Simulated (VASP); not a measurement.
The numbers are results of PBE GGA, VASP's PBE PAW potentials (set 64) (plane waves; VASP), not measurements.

VASP input:

INCAR:
```
SYSTEM = Al, (111) planes slid
PREC = Normal
ENCUT = 400
EDIFF = 1E-6
NELM = 100
ALGO = Normal
LREAL = Auto
LASPH = .TRUE.
ISMEAR = 1
SIGMA = 0.1
GGA = PE
LWAVE = .FALSE.
LCHARG = .FALSE.
NELMIN = 4
SYMPREC = 1E-4
LVHAR = .TRUE.
LORBIT = 11
```

POSCAR:
```
Al, (111) planes slid
1
    2.8637820000     0.0000000000     0.0000000000
   -1.4318910000     2.4801080000     0.0000000000
    0.7159460000     0.4133510000    21.0444170000
Al
9
Direct
  0.9999670000   0.9999830000   0.0001000000
  0.6295960000   0.3147980000   0.1112110000
  0.2592260000   0.6296130000   0.2223220000
  0.8888560000   0.9444280000   0.3334330000
  0.5184850000   0.2592430000   0.4445440000
  0.1481150000   0.5740570000   0.5556560000
  0.7777440000   0.8888720000   0.6667670000
  0.4073740000   0.2036870000   0.7778780000
  0.0370040000   0.5185020000   0.8889890000
```

**KPOINTS**
```
Regular mesh
0
gamma
  14 14 2
```

POTCAR, in this order: Al (PBE.64 set). Program: vasp_std. Read from the step before: WAVECAR.

Output of the run:

### OSZICAR
```
       N       E                     dE             d eps       ncg     rms          rms(c)
DAV:   1    -0.336054929254E+02   -0.33605E+02   -0.19024E-04  4304   0.535E-02    0.114E-02
DAV:   2    -0.336057339003E+02   -0.24097E-03   -0.28169E-03  4458   0.214E-01    0.387E-02
DAV:   3    -0.336054709727E+02    0.26293E-03   -0.19271E-03  4616   0.181E-01    0.267E-03
DAV:   4    -0.336054719813E+02   -0.10087E-05   -0.27288E-05  4102   0.212E-02    0.649E-04
DAV:   5    -0.336054722167E+02   -0.23538E-06   -0.29247E-06  3386   0.522E-03
   1 F= -.33605472E+02 E0= -.33605204E+02  d E =-.806101E-03
```

### OUTCAR
```
------------------------ aborting loop because EDIFF is reached ----------------------------------------
  FORCE on cell =-STRESS in cart. coord.  units (eV):
  Direction    XX          YY          ZZ          XY          YZ          ZX
  --------------------------------------------------------------------------------------
  Total       -0.6598320     -0.4662578     -0.2380501     -0.1676402     -0.1137406     -0.1970045
  in kB       -7.0728835     -4.9979195     -2.5517110     -1.7969715     -1.2192099     -2.1117339
  external PRESSURE =      -4.8741713 kB  Pullay stress =       0.0000000 kB
  volume of cell :      149.47
      direct lattice vectors                 reciprocal lattice vectors
     2.863782000  0.000000000  0.000000000     0.349188590  0.201604124 -0.015839519
    -1.431891000  2.480108000  0.000000000     0.000000000  0.403208247 -0.007919751
     0.715946000  0.413351000 21.044417000     0.000000000  0.000000000  0.047518541
 POSITION                                       TOTAL-FORCE (eV/Angst)
 -----------------------------------------------------------------------------------
      1.43189      2.48011      0.00210        -0.026664     -0.015395      0.212626
      1.43189      0.82670      2.34037        -0.030594     -0.017663      0.018094
      0.00000      1.65341      4.67864         0.011486      0.006632     -0.007986
      1.43189      2.48011      7.01690         0.000734      0.000424      0.000399
      1.43189      0.82670      9.35517        -0.000000      0.000000      0.000000
      0.00000      1.65340     11.69346        -0.000734     -0.000424     -0.000399
      1.43189      2.48011     14.03172        -0.011486     -0.006632      0.007986
      1.43189      0.82670     16.36999         0.030594      0.017663     -0.018094
      0.00000      1.65341     18.70826         0.026664      0.015395     -0.212626
 -----------------------------------------------------------------------------------
    total drift:                               -0.000056     -0.000023     -0.000092
  FREE ENERGIE OF THE ION-ELECTRON SYSTEM (eV)
  ---------------------------------------------------
  free  energy   TOTEN  =       -33.6054722167 eV

  energy  without entropy=      -33.6046661160  energy(sigma->0) =      -33.60520352

 total charge

# of ion       s       p       d       tot
------------------------------------------
    1        0.433   0.338   0.000   0.771
    2        0.428   0.336   0.000   0.765
    3        0.427   0.338   0.000   0.765
    4        0.428   0.337   0.000   0.765
    5        0.428   0.337   0.000   0.765
    6        0.428   0.337   0.000   0.765
    7        0.427   0.338   0.000   0.765
    8        0.428   0.336   0.000   0.765
    9        0.433   0.338   0.000   0.771
--------------------------------------------------
tot          3.860   3.037   0.000   6.897
```
(Selected blocks of OUTCAR.)

The cell is a supercell, built from Al (fcc). VASP warned that the highest band is occupied, so more bands are needed.
